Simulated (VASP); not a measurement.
# EuAl3Sn2Rh (a cell with a defect) in VASP: single point with PBE

Aim: the single point of EuAl3Sn2Rh (a cell with a defect) with PBE.

All numbers are computed with VASP 6.6.1; they aren't measurements. Logs are shortened: lines on timing, memory, paths and dates and some standing lists are left out, and cuts for length are marked.

### Step 1. The structure

The cell holds a defect, 7 atoms: a = 4.394 Å, b = 4.286 Å, c = 8.800 Å, α = 88.78°, β = 88.68°, γ = 89.61°.

The cell was built by a generator and needn't be a form met in nature.

### Step 2. Single point, PBE, collinear spin, typed start

The input, INCAR:

```
  ALGO = Normal
  EDIFF = 1E-6
  ENCUT = 520
  GGA = PE
  ISIF = 2
  ISMEAR = -1
  ISPIN = 2
  ISYM = 0
  LASPH = True
  LCHARG = False
  LMAXMIX = 6
  LORBIT = 11
  LREAL = False
  LWAVE = False
  MAGMOM = 7 1 0 0 0 0 0
  NBANDS = 48
  NELM = 150
  PREC = Accurate
  SIGMA = 0.1
```

The input, KPOINTS:

```
Automatic mesh
0
Gamma
  4 4 2
  0 0 0.5
```

The input, POSCAR:

```
EuAl3Sn2Rh
1.0
    4.3934510000      0.0144820000      0.0508600000
    0.0144820000      4.2857550000      0.0462560000
    0.1009520000      0.0918150000      8.7992730000
Eu Rh Al Sn
1 1 3 2
Direct
    0.9335960000      0.9872470000      0.4904420000
    0.0005840000      0.9350290000      0.0230050000
    0.9906010000      0.4911890000      0.1409980000
    0.4773600000      0.0223820000      0.1607000000
    0.4918860000      0.0295230000      0.8372520000
    0.4918660000      0.5360650000      0.3577510000
    0.5237700000      0.4526110000      0.6380510000
```

Potentials or basis: VASP PAW PBE potentials, release 64 (Eu, Rh_pv, Al, Sn_d).

The run is started by

```sh
cat potpaw_PBE.64/Eu/POTCAR potpaw_PBE.64/Rh_pv/POTCAR potpaw_PBE.64/Al/POTCAR potpaw_PBE.64/Sn_d/POTCAR > POTCAR
mpirun -np 1 vasp_std > vasp.out
```

OUTCAR:

```text
EDIFF = 1E-6
   ENCUT = 520
   GGA = PE
   ISIF = 2
   ISMEAR = -1
   ISPIN = 2
   ISYM = 0
   LASPH = True
   LORBIT = 11
   LREAL = False
   NELM = 150
   PREC = Accurate

 ion  position               nearest neighbor table
   1  0.934  0.987  0.490-   7 2.98   6 3.02   7 3.16   6 3.25   6 3.32   7 3.57   6 3.57
   2  0.001  0.935  0.023-   3 2.15   4 2.48   4 2.60   3 2.62   5 2.70   5 2.82
   3  0.991  0.491  0.141-   2 2.15   2 2.62   6 2.88   4 2.93   6 2.96   4 3.03   4 3.14   4 3.20

   4  0.477  0.022  0.161-   2 2.48   2 2.60   6 2.68   6 2.83   5 2.85   3 2.93   3 3.03   3 3.14
                             3 3.20
   5  0.492  0.030  0.837-   7 2.50   2 2.70   2 2.82   4 2.85   7 3.06
   6  0.492  0.536  0.358-   7 2.49   4 2.68   4 2.83   3 2.88   3 2.96   1 3.02   1 3.25   1 3.32
                             1 3.57
   7  0.524  0.453  0.638-   6 2.49   5 2.50   1 2.98   5 3.06   1 3.16   1 3.57

IMPORTANT INFORMATION: All symmetrisations will be switched off!
NOSYMM: (Re-)initialisation of all symmetry stuff for point group C_1.

----------------------------------------------------------------------------------------

                                     Primitive cell

  volume of cell :     165.6414

  direct lattice vectors                    reciprocal lattice vectors
     4.393451000  0.014482000  0.050860000     0.227644094 -0.000741128 -0.002603974
     0.014482000  4.285755000  0.046256000    -0.000741127  0.233359810 -0.002426463
     0.100952000  0.091815000  8.799273000    -0.001311892 -0.001222442  0.113673559

  length of vectors
     4.393769243  4.286029079  8.800331052     0.227660193  0.233373601  0.113687701

  position of ions in fractional coordinates (direct lattice)
     0.933596000  0.987247000  0.490442000
     0.000584000  0.935029000  0.023005000
     0.990601000  0.491189000  0.140998000
     0.477360000  0.022382000  0.160700000
     0.491886000  0.029523000  0.837252000
     0.491866000  0.536065000  0.357751000
     0.523770000  0.452611000  0.638051000

  ion indices of the primitive-cell ions
   primitive index   ion index
                 1           1
                 2           2
                 3           3
                 4           4
                 5           5
                 6           6
                 7           7

----------------------------------------------------------------------------------------

 KPOINTS: Automatic mesh

Automatic generation of k-mesh.
 Grid dimensions read from file:
 generate k-points for:    4    4    2

 Generating k-lattice:

  Cartesian coordinates                     Fractional coordinates (reciprocal lattice)
     0.056911023 -0.000185282 -0.000650994     0.250000000 -0.000000000  0.000000000
    -0.000185282  0.058339952 -0.000606616    -0.000000000  0.250000000  0.000000000
    -0.000655946 -0.000611221  0.056836779     0.000000000  0.000000000  0.500000000

  Length of vectors
     0.056915048  0.058343400  0.056843851

  Shift w.r.t. Gamma in fractional coordinates (k-lattice)
     0.000000000  0.000000000  0.500000000

 Subroutine IBZKPT returns following result:
 ===========================================

 Found     16 irreducible k-points:

 Following reciprocal coordinates:
            Coordinates               Weight
 -0.000000 -0.000000  0.250000      2.000000
  0.250000 -0.000000  0.250000      2.000000
  0.500000 -0.000000  0.250000      2.000000
 -0.250000 -0.000000  0.250000      2.000000
 -0.000000  0.250000  0.250000      2.000000
  0.250000  0.250000  0.250000      2.000000
[... 8 lines left out ...]
  0.500000 -0.250000  0.250000      2.000000
 -0.250000 -0.250000  0.250000      2.000000
   k-points           NKPTS =     16   k-points in BZ     NKDIM =     16   number of bands    NBANDS=     48
   number of dos      NEDOS =    301   number of ions     NIONS =      7
   total plane-waves  NPLWV =  80640
   dimension x,y,z NGX =    36 NGY =   32 NGZ =   70
   dimension x,y,z NGXF=    72 NGYF=   64 NGZF=  140
   ions per type =               1   1   3   2
   NGX,Y,Z   is equivalent  to a cutoff of  13.62, 12.41, 13.22 a.u.
   NGXF,Y,Z  is equivalent  to a cutoff of  27.24, 24.82, 26.45 a.u.
 SYSTEM =  unknown system
   PREC   = accura    normal or accurate (medium, high low for compatibility)
   ISTART =      0    job   : 0-new  1-cont  2-samecut
   ICHARG =      2    charge: 1-file 2-atom 10-const
   ISPIN  =      2    spin polarized calculation?
   LNONCOLLINEAR =      F non collinear calculations
   LSORBIT =      F    spin-orbit coupling
   LASPH  =      T    aspherical Exc in radial PAW
   ENCUT  =  520.0 eV  38.22 Ry    6.18 a.u.   8.17  7.97 16.36*2*pi/ulx,y,z
   NELM   =    150;   NELMIN=  2; NELMDL= -5     # of ELM steps
   EDIFF  = 0.1E-05   stopping-criterion for ELM
   LREAL  =      F    real-space projection
   EDIFFG = 0.1E-04   stopping-criterion for IOM
   NSW    =      0    number of steps for IOM
   IBRION =     -1    ionic relax: 0-MD 1-quasi-New 2-CG
   NFREE  =      0    steps in history (QN), initial steepest desc. (CG)
   ISIF   =      2    stress and relaxation
   ISYM   =      0    0-nonsym 1-usesym 2-fastsym
   POTIM  = 0.5000    time-step for ionic-motion
   TEBEG  =    0.0;   TEEND  =   0.0 temperature during run
   PSTRESS=    0.0 pullay stress
   NELECT =      69.0000    total number of electrons
   NUPDOWN=      -1.0000    fix difference up-down
   EMIN   =  10.00;   EMAX   =-10.00  energy-range for DOS
   EFERMI =   0.00;   METHOD = LEGACY
   ISMEAR =    -1;   SIGMA  =   0.10  broadening in eV -4-tet -1-fermi 0-gaus
   EFERMI_NEDOS =   21; number of points for ismear=-14 and -15
   IALGO  =     38    algorithm
   IMIX   =      4    mixing-type and parameters
     AMIX     =   0.40;   BMIX     =  1.00
     AMIX_MAG =   1.60;   BMIX_MAG =  1.00
  volume/ion in A,a.u.               =      23.66       159.69
  Fermi-wavevector in a.u.,A,eV,Ry     =   1.222648  2.310470 20.338929  1.494869
  Thomas-Fermi vector in A             =   2.357788
   LORBIT       =     11    0 simple, 1 ext, 2 COOP (PROOUT), +10 PAW based schemes
   GGA     = PE    functional components
   LHFCALC =     F    Hartree Fock is set to
   AEXX    =    0.0000 exact exchange contribution
   IVDW    =     0    specifies the selected vdW correction
   LEPSILON=     F    determine dielectric tensor
   LRPA    =     F    only Hartree local field effects (RPA)
 spin polarized calculation
  energy-cutoff  :      520.00
  volume of cell :      165.64
 maximum number of plane-waves:      4489
 NGX is ok and might be reduce to    36
   NGX = 17   NGY = 15   NGZ = 33

 number of electron      69.0000009 magnetization       6.8999160

 Free energy of the ion-electron system (eV)
  ---------------------------------------------------
  ext. energy  EPLUGINS =         0.00000000
  ---------------------------------------------------
  free energy    TOTEN  =       -38.02826550 eV

  energy without entropy =      -37.87005230  energy(sigma->0) =      -37.94915890

 E-fermi :   5.9526     XC(G=0):  -9.9327

 val. band max:        5.9484364044   @ k =   0.5000  -0.2500   0.2500
 cond. band min:       5.9645631865   @ k =   0.0000   0.5000   0.2500
 fundamental gap:      0.0161267822
 Fermi energy:         5.9526427723

 spin component 1

 k-point     1 :      -0.0000   -0.0000    0.2500
  band No.  band energies     occupation
      1     -39.9944      1.00000
      2     -39.8644      1.00000
      3     -39.7647      1.00000
      4     -35.4603      1.00000
      5     -15.9171      1.00000
      6     -15.6297      1.00000
[... 38 lines left out ...]
     45       8.9122      0.00000
     46       9.5381      0.00000

 k-point     2 :       0.2500   -0.0000    0.2500
  band No.  band energies     occupation
      1     -39.9943      1.00000
      2     -39.8650      1.00000
      3     -39.7646      1.00000
      4     -35.4591      1.00000
      5     -15.9173      1.00000
      6     -15.6253      1.00000
[... 38 lines left out ...]
     45       9.3085      0.00000
     46       9.5478      0.00000

 k-point     3 :       0.5000   -0.0000    0.2500
  band No.  band energies     occupation
      1     -39.9943      1.00000
      2     -39.8656      1.00000
      3     -39.7645      1.00000
      4     -35.4579      1.00000
      5     -15.9176      1.00000
      6     -15.6202      1.00000
[... 626 lines left out ...]
     45       9.4863      0.00000
     46       9.7359      0.00000

 k-point    16 :      -0.2500   -0.2500    0.2500
  band No.  band energies     occupation
      1     -39.9951      1.00000
      2     -39.8650      1.00000
      3     -39.7646      1.00000
      4     -35.4574      1.00000
      5     -15.9161      1.00000
      6     -15.6283      1.00000
[... 38 lines left out ...]
     45       9.4707      0.00000
     46       9.7502      0.00000
 Fermi energy:         5.9526427723

 spin component 2

 k-point     1 :      -0.0000   -0.0000    0.2500
  band No.  band energies     occupation
      1     -39.9942      1.00000
      2     -39.8656      1.00000
      3     -39.7713      1.00000
      4     -32.4194      1.00000
      5     -15.9213      1.00000
      6     -15.6133      1.00000
[... 38 lines left out ...]
     45      10.3559      0.00000
     46      10.3735      0.00000

 k-point     2 :       0.2500   -0.0000    0.2500
  band No.  band energies     occupation
      1     -39.9941      1.00000
      2     -39.8662      1.00000
      3     -39.7712      1.00000
      4     -32.4176      1.00000
      5     -15.9209      1.00000
      6     -15.6112      1.00000
[... 38 lines left out ...]
     45      10.3684      0.00000
     46      10.4126      0.00000

 k-point     3 :       0.5000   -0.0000    0.2500
  band No.  band energies     occupation
      1     -39.9941      1.00000
      2     -39.8668      1.00000
      3     -39.7712      1.00000
      4     -32.4159      1.00000
      5     -15.9206      1.00000
      6     -15.6091      1.00000
[... 626 lines left out ...]
     45      10.3848      0.00000
     46      10.7154      0.00000

 k-point    16 :      -0.2500   -0.2500    0.2500
  band No.  band energies     occupation
      1     -39.9949      1.00000
      2     -39.8662      1.00000
      3     -39.7712      1.00000
      4     -32.4153      1.00000
      5     -15.9199      1.00000
      6     -15.6131      1.00000
[... 38 lines left out ...]
     45      10.4170      0.00000
     46      10.4807      0.00000
 [bands above 46 left out]

------------------------ aborting loop because EDIFF is reached ----------------------------------------

  FORCE on cell =-STRESS in cart. coord.  units (eV):
  Direction    XX          YY          ZZ          XY          YZ          ZX
  --------------------------------------------------------------------------------------
  -------------------------------------------------------------------------------------
  Total       -1.6889473      8.1425037      8.4413288     -0.2540371     -5.9786570      0.0934243
  in kB      -16.3364559     78.7589133     81.6493185     -2.4571913    -57.8289609      0.9036523
  external PRESSURE =      48.0239253 kB  Pullay stress =       0.0000000 kB

 VOLUME and BASIS-vectors are now :
 -----------------------------------------------------------------------------
  energy-cutoff  :      520.00
  volume of cell :      165.64
      direct lattice vectors                 reciprocal lattice vectors
     4.393451000  0.014482000  0.050860000     0.227644094 -0.000741128 -0.002603974
     0.014482000  4.285755000  0.046256000    -0.000741127  0.233359810 -0.002426463
     0.100952000  0.091815000  8.799273000    -0.001311892 -0.001222442  0.113673559

 POSITION                                       TOTAL-FORCE (eV/Angst)
 -----------------------------------------------------------------------------------
      4.16552      4.28965      4.40868         1.741738      0.002993     -0.404902
      0.01843      4.00943      0.24571        -0.297695      3.783007     -1.690924
      4.37350      2.13241      1.31378        -0.000824     -3.007398      0.939840
      2.11380      0.11759      1.43936         0.296971     -0.008517     -0.835862
      2.24603      0.21052      7.39359        -0.099504     -1.668627      1.398688
      2.20487      2.33741      3.19776        -0.997251     -0.590619     -2.838710
      2.37213      2.00595      5.66196        -0.643434      1.489161      3.431871
 -----------------------------------------------------------------------------------
    total drift:                               -0.000537     -0.000222     -0.000757

  FREE ENERGIE OF THE ION-ELECTRON SYSTEM (eV)
  ---------------------------------------------------
  free  energy   TOTEN  =       -38.0282654955 eV

  energy  without entropy=      -37.8700523028  energy(sigma->0) =      -37.94915890

 total charge

# of ion       s       p       d       f       tot
--------------------------------------------------
    1        2.036   5.733   0.441   6.571  14.781
    2        0.413   6.202   7.390   0.000  14.004
    3        0.456   0.347   0.000   0.000   0.804
    4        0.413   0.347   0.000   0.000   0.760
    5        0.444   0.304   0.000   0.000   0.748
    6        1.166   1.449  10.002   0.000  12.617
    7        1.189   1.387   9.980   0.000  12.555
--------------------------------------------------
tot          6.117  15.769  27.812   6.571  56.269

 magnetization (x)

# of ion       s       p       d       f       tot
--------------------------------------------------
    1       -0.012  -0.110   0.097   6.538   6.514
    2       -0.002   0.002  -0.004   0.000  -0.004
    3       -0.000  -0.001   0.000   0.000  -0.002
    4        0.000  -0.001   0.000   0.000  -0.001
    5       -0.001   0.001   0.000   0.000  -0.000
    6       -0.007  -0.011   0.005   0.000  -0.013
    7       -0.006  -0.002   0.005   0.000  -0.003
--------------------------------------------------
tot         -0.028  -0.123   0.103   6.538   6.491
```

Wall time 12 min (1 thread of AMD EPYC 7R43 (Zen 3), shared host); peak memory 0.45 GiB.

What came out:

```yaml
Free_energy: -38.0283 eV
Pressure: 4.8 GPa
Largest_force: 4.154 eV/Å
Band_gap_on_the_k_mesh: none (metal or under the smearing width)
Net_moment: 6.90 μB per cell
Site_moments: Eu +6.51; Rh -0.00; Al -0.00; Sn -0.01, -0.00 μB
Valence_electrons_inside_the_program's_atomic_spheres: Eu 14.78; Rh 14.00; Al 0.80, 0.76, 0.75; Sn 12.62, 12.55
```

Forces in eV/Å, atoms in the order of the input:
```
Eu   1.742  0.003 -0.405
Rh  -0.298  3.783 -1.691
Al  -0.001 -3.007  0.940
Al   0.297 -0.009 -0.836
Al  -0.100 -1.669  1.399
Sn  -0.997 -0.591 -2.839
Sn  -0.643  1.489  3.432
```

Levels at points of the mesh, in eV from the Fermi level:
Spin up:
```tsv
k point	band 34	band 35	band 36	band 37	band 38	band 39	band 40	band 41	band 42	band 43
(0.00, 0.00, 0.25)	-0.46	-0.42	-0.33	-0.12	0.30	0.51	1.26	1.47	1.74	2.08
```
Spin down:
```tsv
k point	band 27	band 28	band 29	band 30	band 31	band 32	band 33	band 34	band 35	band 36
(0.00, 0.00, 0.25)	-1.34	-1.10	-0.55	-0.25	0.24	0.46	1.38	1.66	1.84	2.21
```

Caveat: the k mesh is coarse (spacing up to 0.37 Å⁻¹), so the values aren't converged; spin-orbit coupling is left out, which moves the levels of the heavy elements; without U or exact exchange the f levels are misplaced, which can close gaps and shift moments and volumes. The state reached can hang on the start; a lower one may exist.
